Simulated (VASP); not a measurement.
These are LDA (Ceperley-Alder, Perdew-Zunger), VASP's LDA PAW potentials (set 64) (plane waves; VASP 6.6.1) values and carry that method's errors.

A VASP calculation is set up with these files.

### KPOINTS
```
k-points along high-symmetry lines
10
Line-mode
Reciprocal
  0.000000   0.000000   0.000000 ! GAMMA
 -0.000000   0.500000   0.000000 ! M

 -0.000000   0.500000   0.000000 ! M
 -0.333333   0.666667   0.000000 ! K

 -0.333333   0.666667   0.000000 ! K
  0.000000   0.000000   0.000000 ! GAMMA

  0.000000   0.000000   0.000000 ! GAMMA
  0.000000   0.000000   0.500000 ! A

  0.000000   0.000000   0.500000 ! A
 -0.000000   0.500000   0.500000 ! L

 -0.000000   0.500000   0.500000 ! L
 -0.333333   0.666667   0.500000 ! H

 -0.333333   0.666667   0.500000 ! H
  0.000000   0.000000   0.500000 ! A

 -0.000000   0.500000   0.500000 ! L
 -0.000000   0.500000   0.000000 ! M

 -0.333333   0.666667   0.500000 ! H
 -0.333333   0.666667   0.000000 ! K
```

File POSCAR:
```
MnSb
3.9039150
  0.5000000156  -0.8660254484   0.0000000000
  0.5000000156   0.8660254484   0.0000000000
  0.0000000000   0.0000000000   1.3532281524
Mn Sb
2 2
Cartesian
  0.5000000156   0.8660254484   0.6766140762
  0.5000000156   0.8660254484   1.3532281524
  0.5000000156   0.2886757268   0.3383070381
  0.5000000156  -0.2886757268   1.0149211143
```

**INCAR**
```
SYSTEM = MnSb
PREC = Accurate
ENCUT = 520
EDIFF = 1E-7
NELM = 100
ALGO = Normal
LREAL = .FALSE.
LASPH = .TRUE.
ISMEAR = 0
SIGMA = 0.05
LMAXMIX = 4
ISPIN = 2
MAGMOM = 2.1 2.1 -0.1 -0.1
LORBIT = 11
LWAVE = .FALSE.
LCHARG = .FALSE.
ICHARG = 11
```

POTCAR, in this order: Mn_pv Sb (LDA.64 set). Program: vasp_std. Read from the step before: CHGCAR.

The run wrote:

**OUTCAR**
```
 ion  position               nearest neighbor table
   1  0.000  0.000  0.500-   3 2.61   4 2.61   4 2.61   3 2.61   4 2.61   3 2.61   2 2.64   2 2.64
  LATTYP: Found a hexagonal cell.
 ALAT       =     3.9039151811
 C/A-ratio  =     1.3532280896
 Subroutine PRICEL returns:
 Original cell was already a primitive cell.
 Subroutine GETGRP returns: Found 24 space group operations
The static configuration has the point symmetry D_3d.
 The point group associated with its full space group is D_6h.
The dynamic configuration has the point symmetry D_3d.
The overall configuration has the point symmetry D_3d.
 Subroutine INISYM returns: Found 24 space group operations
   k-points           NKPTS =     90   k-points in BZ     NKDIM =     90   number of bands    NBANDS=     24
   number of dos      NEDOS =    301   number of ions     NIONS =      4
   total plane-waves  NPLWV =  36000
   dimension x,y,z NGX =    30 NGY =   30 NGZ =   40
   dimension x,y,z NGXF=    60 NGYF=   60 NGZF=   80
   ions per type =               2   2
   PREC   = accura    normal or accurate (medium, high low for compatibility)
   ISTART =      0    job   : 0-new  1-cont  2-samecut
   ICHARG =     11    charge: 1-file 2-atom 10-const
   ISPIN  =      2    spin polarized calculation?
   LNONCOLLINEAR =      F non collinear calculations
   LSORBIT =      F    spin-orbit coupling
...
```

File OSZICAR:
```
       N       E                     dE             d eps       ncg     rms          rms(c)
DAV:   1     0.318498455410E+03    0.31850E+03   -0.19425E+04  9640   0.156E+03
DAV:   2    -0.141364646856E+02   -0.33263E+03   -0.32397E+03  9184   0.424E+02
DAV:   3    -0.288630255104E+02   -0.14727E+02   -0.14322E+02 10504   0.101E+02
DAV:   4    -0.291506928314E+02   -0.28767E+00   -0.28737E+00  9376   0.142E+01
DAV:   5    -0.291590546856E+02   -0.83619E-02   -0.83612E-02 10336   0.256E+00
DAV:   6    -0.291594717637E+02   -0.41708E-03   -0.41708E-03 10448   0.495E-01
DAV:   7    -0.291594808013E+02   -0.90375E-05   -0.90389E-05 10816   0.615E-02
DAV:   8    -0.291594809698E+02   -0.16854E-06   -0.16688E-06 10344   0.903E-03
DAV:   9    -0.291594809713E+02   -0.15361E-08   -0.23338E-08  6256   0.125E-03
   1 F= -.29159481E+02 E0= -.29156713E+02  d E =-.553600E-02  mag=     4.2245
```

File OUTCAR:
```



 magnetization (x)

# of ion       s       p       d       tot
------------------------------------------
    1        0.019   0.013   2.032   2.064
    2        0.019   0.013   2.032   2.064
    3       -0.011  -0.084   0.003  -0.091
    4       -0.011  -0.084   0.003  -0.091
--------------------------------------------------
tot          0.017  -0.142   4.070   3.945
```
(Selected blocks of OUTCAR.)

### OUTCAR
```
 val. band max:        9.9224415355   @ k =  -0.2222   0.4444   0.0000

 cond. band min:       9.9282338014   @ k =  -0.3333   0.6667   0.0556



 spin component 1

 k-point     1 :       0.0000    0.0000    0.0000
  band No.  band energies     occupation
      1     -38.4977      1.00000
      2     -38.4976      1.00000
      3     -38.4742      1.00000
      4     -38.4741      1.00000
      5     -38.4059      1.00000
      6     -38.1816      1.00000
      7      -2.8399      1.00000
      8       1.3443      1.00000
      9       3.6689      1.00000
     10       5.9372      1.00000
     11       5.9372      1.00000
     12       6.9982      1.00000
     13       7.5322      1.00000
     14       7.5322      1.00000
     15       8.1187      1.00000
     16       8.1187      1.00000
     17       9.1909      1.00000
     18       9.1909      1.00000
     19      10.9030      0.00000
     20      10.9030      0.00000
     21      11.0522      0.00000
     22      13.3953      0.00000
     23      13.5253      0.00000
     24      13.5254      0.00000

 k-point     2 :       0.0000    0.0556    0.0000
  band No.  band energies     occupation
      1     -38.4978      1.00000
      2     -38.4977      1.00000
      3     -38.4743      1.00000
      4     -38.4742      1.00000
      5     -38.4058      1.00000
      6     -38.1816      1.00000
      7      -2.8001      1.00000
      8       1.3380      1.00000
      9       3.7147      1.00000
     10       5.9338      1.00000
     11       5.9498      1.00000
     12       6.9863      1.00000
     13       7.4941      1.00000
     14       7.5087      1.00000
     15       8.0804      1.00000
     16       8.1304      1.00000
     17       9.1838      1.00000
     18       9.1909      1.00000
     19      10.6464      0.00000
     20      10.8016      0.00000
     21      11.0347      0.00000
     22      12.9214      0.00000
     23      13.5816      0.00000
...
```

The density is held fixed in this step, so its total energy and stress have no physical meaning. Its moments are summed over the k-points of the path, not over a full mesh, and are only rough. The bands are those of a metal: the "val. band max" and "cond. band min" lines don't mark a gap. Unless said otherwise, spin-orbit coupling is left out, though it shifts the bands of the heavy elements here.

The compound is MnSb in the NiAs type structure. It was relaxed first, which changed the volume by -18 %. The state is a ferromagnetic one of low moment, about 2.1 μB per Mn, whereas real MnSb has a clearly larger moment and volume. Whether a state of higher moment lies lower in LDA isn't tested here.
